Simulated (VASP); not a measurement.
# ZrSiRu (P1) in VASP: notebook

The runs below take ZrSiRu through single point, with PBE.

Everything below comes from runs of VASP 6.6.1. Logs are shortened: lines on timing, memory, paths and dates and some standing lists are left out, and cuts for length are marked.

## (1) Starting point

The typed cell holds 9 atoms: a = 6.748 Å, b = 6.697 Å, c = 3.608 Å, α = 91.04°, β = 89.51°, γ = 60.43°.

The cell was built by a generator and needn't be a form met in nature.

## (2) Single point, PBE

Contents of INCAR:

```
SYSTEM = ZrSiRu
ALGO     = Normal         ! electronic algorithm
EDIFF    = 1E-6           ! SCF threshold, eV
ENCUT    = 520            ! plane-wave cutoff, eV
GGA      = PE             ! functional
ISIF     = 2              ! what is computed and relaxed
ISMEAR   = -1             ! smearing method
LASPH    = .TRUE.         ! aspherical terms in the spheres
LCHARG   = .FALSE.        ! write CHGCAR
LREAL    = .FALSE.        ! projectors in reciprocal space
LWAVE    = .FALSE.        ! write WAVECAR
NBANDS   = 55             ! bands
NELM     = 100            ! most SCF steps
PREC     = Accurate       ! precision mode
SIGMA    = 0.05           ! smearing width, eV
```

Contents of KPOINTS:

```
k-points
0
G
  3 3 4
  0 0 0
```

Contents of POSCAR:

```
ZrSiRu
1.0
    3.4082810000      5.8240840000      0.0279470000
   -3.3569880000      5.7944690000     -0.0601500000
    0.0483950000     -0.0102140000      3.6081310000
Ru Zr Si
3 3 3
Direct
    0.2853594448      0.7236031453      0.0235334551
    0.7367565608      0.9734436708      0.0037469541
    0.0466249641      0.2544407306      0.0062299795
    0.5620746204      0.4152446027      0.5499100957
    0.4125920022      0.9966818439      0.4299516022
    0.9662062883      0.5788671952      0.5548856997
    0.0018920202      0.9857148861      0.4877261591
    0.3031380215      0.4113583959      0.9653195544
    0.6801256331      0.6516719210      0.0236500823
```

Potentials or basis: VASP PAW PBE potentials, release 64 (Ru_pv, Zr_sv, Si).

Started as:

```bash
> cat potpaw_PBE.64/Ru_pv/POTCAR potpaw_PBE.64/Zr_sv/POTCAR potpaw_PBE.64/Si/POTCAR > POTCAR
> mpirun -np 1 vasp_std > vasp.out
```

OUTCAR:

```text
SYSTEM = ZrSiRu
   EDIFF = 1E-6
   ENCUT = 520
   GGA = PE
   ISIF = 2
   ISMEAR = -1
   LASPH = .TRUE.
   LREAL = .FALSE.
   NELM = 100
   PREC = Accurate

 ion  position               nearest neighbor table
   1  0.285  0.724  0.024-   8 2.04   9 2.46   7 2.46   4 2.59   7 2.71   5 2.78   4 2.78   3 3.10
                             5 3.21   2 3.23   6 3.24   6 3.36
   2  0.737  0.973  0.004-   9 2.37   7 2.54   7 2.60   5 2.60   6 2.79   8 2.96   5 2.97   6 3.09
                             4 3.10   4 3.21   1 3.23
   3  0.047  0.254  0.006-   8 2.43   6 2.58   9 2.59   7 2.64   7 2.69   5 2.71   6 2.76   5 3.00
                             1 3.10   4 3.35   4 3.47
   4  0.562  0.415  0.550-   8 2.30   1 2.59   9 2.69   8 2.76   1 2.78   9 2.84   7 2.94   2 3.10
                             2 3.21   3 3.35   6 3.40   5 3.44   3 3.47   5 3.54   6 3.61
   5  0.413  0.997  0.430-   9 2.54   2 2.60   3 2.71   1 2.78   7 2.81   2 2.97   3 3.00   8 3.04
                             9 3.05   8 3.12   1 3.21   6 3.43   4 3.44   4 3.54   6 3.58
   6  0.966  0.579  0.555-   9 2.41   8 2.49   3 2.58   9 2.61   3 2.76   2 2.79   7 2.87   8 2.88
                             2 3.09   1 3.24   1 3.36   4 3.40   5 3.43   5 3.58   4 3.61
   7  0.002  0.986  0.488-   1 2.46   2 2.54   2 2.60   3 2.64   3 2.69   1 2.71   5 2.81   6 2.87
                             4 2.94
   8  0.303  0.411  0.965-   1 2.04   4 2.30   3 2.43   6 2.49   4 2.76   6 2.88   2 2.96   5 3.04
                             5 3.12
   9  0.680  0.652  0.024-   2 2.37   6 2.41   1 2.46   5 2.54   3 2.59   6 2.61   4 2.69   4 2.84
                             5 3.05

  LATTYP: Found a triclinic cell.
 ALAT       =     6.7659073872
 B/A-ratio  =     0.9898049993
 C/A-ratio  =     0.5333312725
 COS(alpha) =     0.0181528288
 COS(beta)  =     0.0264173451
 COS(gamma) =     0.4975551555

  Lattice vectors:

 A1 = (  -6.7652690000,  -0.0296150000,  -0.0880970000)
 A2 = (  -3.3569880000,   5.7944690000,  -0.0601500000)
 A3 = (  -0.0483950000,   0.0102140000,  -3.6081310000)

Analysis of symmetry for initial positions (statically):
=====================================================================
 Subroutine PRICEL returns:
 Original cell was already a primitive cell.

 Routine SETGRP: Setting up the symmetry group for a
 triclinic supercell.

 Subroutine GETGRP returns: Found  1 space group operations
 (whereof  1 operations were pure point group operations)
 out of a pool of  2 trial point group operations.

The static configuration has the point symmetry C_1 .

Analysis of symmetry for dynamics (positions and initial velocities):
=====================================================================
 Subroutine PRICEL returns:
 Original cell was already a primitive cell.

 Routine SETGRP: Setting up the symmetry group for a
 triclinic supercell.

 Subroutine GETGRP returns: Found  1 space group operations
 (whereof  1 operations were pure point group operations)
 out of a pool of  2 trial point group operations.

The dynamic configuration has the point symmetry C_1 .

 Subroutine INISYM returns: Found  1 space group operations
 (whereof  1 operations are pure point group operations),
 and found     1 'primitive' translations

----------------------------------------------------------------------------------------

                                     Primitive cell

  volume of cell :     141.7756

  direct lattice vectors                    reciprocal lattice vectors
     3.408281000  5.824084000  0.027947000     0.147462492  0.085413416 -0.001736088
    -3.356988000  5.794469000 -0.060150000    -0.148222528  0.086729794  0.002233591
     0.048395000 -0.010214000  3.608131000    -0.003613150  0.000784270  0.277202482

  length of vectors
     6.748119356  6.696928956  3.608469996     0.170421983  0.171746802  0.277227138

  position of ions in fractional coordinates (direct lattice)
     0.285359445  0.723603145  0.023533455
     0.736756561  0.973443671  0.003746954
     0.046624964  0.254440731  0.006229979
     0.562074620  0.415244603  0.549910096
     0.412592002  0.996681844  0.429951602
     0.966206288  0.578867195  0.554885700
     0.001892020  0.985714886  0.487726159
     0.303138021  0.411358396  0.965319554
     0.680125633  0.651671921  0.023650082

  ion indices of the primitive-cell ions
   primitive index   ion index
                 1           1
                 2           2
                 3           3
                 4           4
                 5           5
                 6           6
                 7           7
                 8           8
                 9           9

----------------------------------------------------------------------------------------

 KPOINTS: k-points

Automatic generation of k-mesh.
 Grid dimensions read from file:
 generate k-points for:    3    3    4

 Generating k-lattice:

  Cartesian coordinates                     Fractional coordinates (reciprocal lattice)
     0.049154164  0.028471139 -0.000578696     0.333333333 -0.000000000  0.000000000
    -0.049407509  0.028909931  0.000744530    -0.000000000  0.333333333 -0.000000000
    -0.000903288  0.000196067  0.069300621    -0.000000000  0.000000000  0.250000000

  Length of vectors
     0.056807328  0.057248934  0.069306784

  Shift w.r.t. Gamma in fractional coordinates (k-lattice)
     0.000000000  0.000000000  0.000000000

 Subroutine IBZKPT returns following result:
 ===========================================

 Found     19 irreducible k-points:

 Following reciprocal coordinates:
            Coordinates               Weight
  0.000000  0.000000  0.000000      1.000000
  0.333333 -0.000000 -0.000000      2.000000
  0.000000  0.333333  0.000000      2.000000
  0.333333  0.333333 -0.000000      2.000000
 -0.333333  0.333333  0.000000      2.000000
  0.000000  0.000000  0.250000      2.000000
[... 11 lines left out ...]
  0.333333  0.333333  0.500000      2.000000
 -0.333333  0.333333  0.500000      2.000000
   k-points           NKPTS =     19   k-points in BZ     NKDIM =     19   number of bands    NBANDS=     55
   number of dos      NEDOS =    301   number of ions     NIONS =      9
   total plane-waves  NPLWV =  70000
   dimension x,y,z NGX =    50 NGY =   50 NGZ =   28
   dimension x,y,z NGXF=   100 NGYF=  100 NGZF=   56
   ions per type =               3   3   3
   NGX,Y,Z   is equivalent  to a cutoff of  12.32, 12.41, 12.90 a.u.
   NGXF,Y,Z  is equivalent  to a cutoff of  24.64, 24.82, 25.80 a.u.
 SYSTEM =  ZrSiRu
   PREC   = accura    normal or accurate (medium, high low for compatibility)
   ISTART =      0    job   : 0-new  1-cont  2-samecut
   ICHARG =      2    charge: 1-file 2-atom 10-const
   ISPIN  =      1    spin polarized calculation?
   LNONCOLLINEAR =      F non collinear calculations
   LSORBIT =      F    spin-orbit coupling
   LASPH  =      T    aspherical Exc in radial PAW
   ENCUT  =  520.0 eV  38.22 Ry    6.18 a.u.  12.55 12.45  6.71*2*pi/ulx,y,z
   NELM   =    100;   NELMIN=  2; NELMDL= -5     # of ELM steps
   EDIFF  = 0.1E-05   stopping-criterion for ELM
   LREAL  =      F    real-space projection
   EDIFFG = 0.1E-04   stopping-criterion for IOM
   NSW    =      0    number of steps for IOM
   IBRION =     -1    ionic relax: 0-MD 1-quasi-New 2-CG
   NFREE  =      0    steps in history (QN), initial steepest desc. (CG)
   ISIF   =      2    stress and relaxation
   ISYM   =      2    0-nonsym 1-usesym 2-fastsym
   POTIM  = 0.5000    time-step for ionic-motion
   TEBEG  =    0.0;   TEEND  =   0.0 temperature during run
   PSTRESS=    0.0 pullay stress
   NELECT =      90.0000    total number of electrons
   NUPDOWN=      -1.0000    fix difference up-down
   EMIN   =  10.00;   EMAX   =-10.00  energy-range for DOS
   EFERMI =   0.00;   METHOD = LEGACY
   ISMEAR =    -1;   SIGMA  =   0.05  broadening in eV -4-tet -1-fermi 0-gaus
   EFERMI_NEDOS =   21; number of points for ismear=-14 and -15
   IALGO  =     38    algorithm
   IMIX   =      4    mixing-type and parameters
     AMIX     =   0.40;   BMIX     =  1.00
     AMIX_MAG =   1.60;   BMIX_MAG =  1.00
  volume/ion in A,a.u.               =      15.75       106.31
  Fermi-wavevector in a.u.,A,eV,Ry     =   1.406982  2.658810 26.934061  1.979598
  Thomas-Fermi vector in A             =   2.529287
   LORBIT       =      0    0 simple, 1 ext, 2 COOP (PROOUT), +10 PAW based schemes
   GGA     = PE    functional components
   LHFCALC =     F    Hartree Fock is set to
   AEXX    =    0.0000 exact exchange contribution
   IVDW    =     0    specifies the selected vdW correction
   LEPSILON=     F    determine dielectric tensor
   LRPA    =     F    only Hartree local field effects (RPA)
 non-spin polarized calculation
  energy-cutoff  :      520.00
  volume of cell :      141.78
 maximum number of plane-waves:      3843
 NGX is ok and might be reduce to    50
   NGX = 25   NGY = 25   NGZ = 13

 number of electron      90.0000006 magnetization

 Free energy of the ion-electron system (eV)
  ---------------------------------------------------
  ext. energy  EPLUGINS =         0.00000000
  ---------------------------------------------------
  free energy    TOTEN  =       -72.66527512 eV

  energy without entropy =      -72.62159332  energy(sigma->0) =      -72.64343422

 E-fermi :  11.0239     XC(G=0): -12.2703

 val. band max:       11.0191824749   @ k =   0.0000   0.0000   0.0000
 cond. band min:      11.0255161155   @ k =   0.3333  -0.0000  -0.0000
 fundamental gap:      0.0063336406
 Fermi energy:        11.0239495412

 k-point     1 :       0.0000    0.0000    0.0000
  band No.  band energies     occupation
      1     -37.6103      2.00000
      2     -37.5204      2.00000
      3     -37.2974      2.00000
      4     -31.8178      2.00000
      5     -31.5247      2.00000
      6     -31.4601      2.00000
[... 47 lines left out ...]
     54      13.7687      0.00000
     55      13.9518      0.00000

 k-point     2 :       0.3333   -0.0000   -0.0000
  band No.  band energies     occupation
      1     -37.6102      2.00000
      2     -37.5201      2.00000
      3     -37.2978      2.00000
      4     -31.8176      2.00000
      5     -31.5249      2.00000
      6     -31.4586      2.00000
[... 47 lines left out ...]
     54      14.1016      0.00000
     55      14.2687      0.00000

 k-point     3 :       0.0000    0.3333    0.0000
  band No.  band energies     occupation
      1     -37.6097      2.00000
      2     -37.5210      2.00000
      3     -37.2974      2.00000
      4     -31.8176      2.00000
      5     -31.5244      2.00000
      6     -31.4611      2.00000
[... 862 lines left out ...]
 k-point    18 :       0.3333    0.3333    0.5000
  band No.  band energies     occupation
      1     -37.5980      2.00000
      2     -37.5073      2.00000
      3     -37.2834      2.00000
      4     -31.8212      2.00000
      5     -31.5247      2.00000
      6     -31.4622      2.00000
[... 47 lines left out ...]
     54      14.1364      0.00000
     55      14.6232      0.00000

 k-point    19 :      -0.3333    0.3333    0.5000
  band No.  band energies     occupation
      1     -37.5977      2.00000
      2     -37.5074      2.00000
      3     -37.2837      2.00000
      4     -31.8212      2.00000
      5     -31.5247      2.00000
      6     -31.4622      2.00000
[... 47 lines left out ...]
     54      14.0859      0.00000
     55      14.6472      0.00000

------------------------ aborting loop because EDIFF is reached ----------------------------------------

  FORCE on cell =-STRESS in cart. coord.  units (eV):
  Direction    XX          YY          ZZ          XY          YZ          ZX
  --------------------------------------------------------------------------------------
  -------------------------------------------------------------------------------------
  Total       11.7303461     20.8691607     16.0578471      0.7961213     -2.8790645     -7.0996962
  in kB      132.5622293    235.8380943    181.4664281      8.9968030    -32.5357154    -80.2322068
  external PRESSURE =     183.2889172 kB  Pullay stress =       0.0000000 kB

 VOLUME and BASIS-vectors are now :
 -----------------------------------------------------------------------------
  energy-cutoff  :      520.00
  volume of cell :      141.78
      direct lattice vectors                 reciprocal lattice vectors
     3.408281000  5.824084000  0.027947000     0.147462492  0.085413416 -0.001736088
    -3.356988000  5.794469000 -0.060150000    -0.148222528  0.086729794  0.002233591
     0.048395000 -0.010214000  3.608131000    -0.003613150  0.000784270  0.277202482

 POSITION                                       TOTAL-FORCE (eV/Angst)
 -----------------------------------------------------------------------------------
     -1.45540      5.85461      0.04936        -5.943767      3.781199      0.203250
     -0.75658      9.93148     -0.02444        -0.074318      3.449918     -0.106027
     -0.69494      1.74583      0.00848        -0.002063     -3.943445      0.203045
      0.54835      5.67407      1.97488         3.393901      3.105261     -3.777435
     -1.91881      8.17382      1.50290        -1.308722      1.159833      2.564000
      1.37671      8.97583      1.99428         0.698962      2.345828     -3.367441
     -3.27898      5.71773      1.70054        -0.708323     -0.103444      0.743480
     -0.30103      4.13924      3.46673         4.382575     -7.712827      3.126705
      0.13155      7.73696      0.06514        -0.438244     -2.082322      0.410424
 -----------------------------------------------------------------------------------
    total drift:                               -0.000515     -0.000366     -0.000032

  FREE ENERGIE OF THE ION-ELECTRON SYSTEM (eV)
  ---------------------------------------------------
  free  energy   TOTEN  =       -72.6652751246 eV

  energy  without entropy=      -72.6215933240  energy(sigma->0) =      -72.64343422
```

It took 2.6 min on 1 thread of Intel Xeon Platinum 8375C at 2.90GHz (Ice Lake), shared host; peak memory 0.32 GiB.

Results:

```
Free energy            : -72.6653 eV
Pressure               : 18.3 GPa
Largest force          : 9.406 eV/Å
Band gap on the k mesh : none (metal or under the smearing width)
```

Forces on the atoms (eV/Å):
```
Ru  -5.944  3.781  0.203
Ru  -0.074  3.450 -0.106
Ru  -0.002 -3.943  0.203
Zr   3.394  3.105 -3.777
Zr  -1.309  1.160  2.564
Zr   0.699  2.346 -3.367
Si  -0.708 -0.103  0.743
Si   4.383 -7.713  3.127
Si  -0.438 -2.082  0.410
```

Stress tensor (GPa, compression positive):
```
13.26  0.90 -8.02
 0.90 23.58 -3.25
-8.02 -3.25 18.15
```

Caveat: the k mesh is coarse (spacing up to 0.44 Å⁻¹), so the values aren't converged; so large a pressure means that the cell lies far from this level's equilibrium, or that cutoff or potentials fall short; forces of over 1 eV/Å show positions far from the minimum, so gaps and moduli don't describe the material at rest.

(Continued in part 2 of 2.)
